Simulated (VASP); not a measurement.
## Cs$_{2}$SnI$_{6}$ (space group Fm-3m): computed properties

All values below come from PBEsol GGA, VASP's PBE PAW potentials (set 64) (plane waves; VASP 6.6.1).

space group: Fm-3m (225)
cell: a = b = c = 11.540 Å, α = β = γ = 90.00°
volume per atom: 42.69 Å³/atom
band gap (over mesh and band path): none (metal, semimetal or under 0.01 eV)
density: 4.95 g/cm³

Cs2SnI6 is taken in the cubic space group Fm-3m (No. 225), Pearson symbol cF36. Cell: a = 11.540 Å, b = 11.540 Å, c = 11.540 Å, α = 90.00°, β = 90.00°, γ = 90.00°. Cs on 8c is coordinated by 12 I at 4.080 Å (cuboctahedral). Sn on 4a has 6 I at 2.872 Å (octahedral). I on 24e sees 1 Sn at 2.872 Å and 4 Cs at 4.080 Å (square pyramidal). (Neighbours: up to the widest gap in distance over summed covalent radii, below 1.35, at either atom; cation-cation and far metal-metal contacts left out.)
(The calculation used a cell of 9 atoms; values per cell refer to that cell.)

Unless said otherwise, spin-orbit coupling is left out, though it shifts the bands of the heavy elements here.

The structure comes from a computed database's Cs2SnI6 entry (Fm-3m); how it stands against other phases isn't given here. It was relaxed first, which changed the volume by -6 %. Symmetry was kept, so distortions that lower it aren't found.
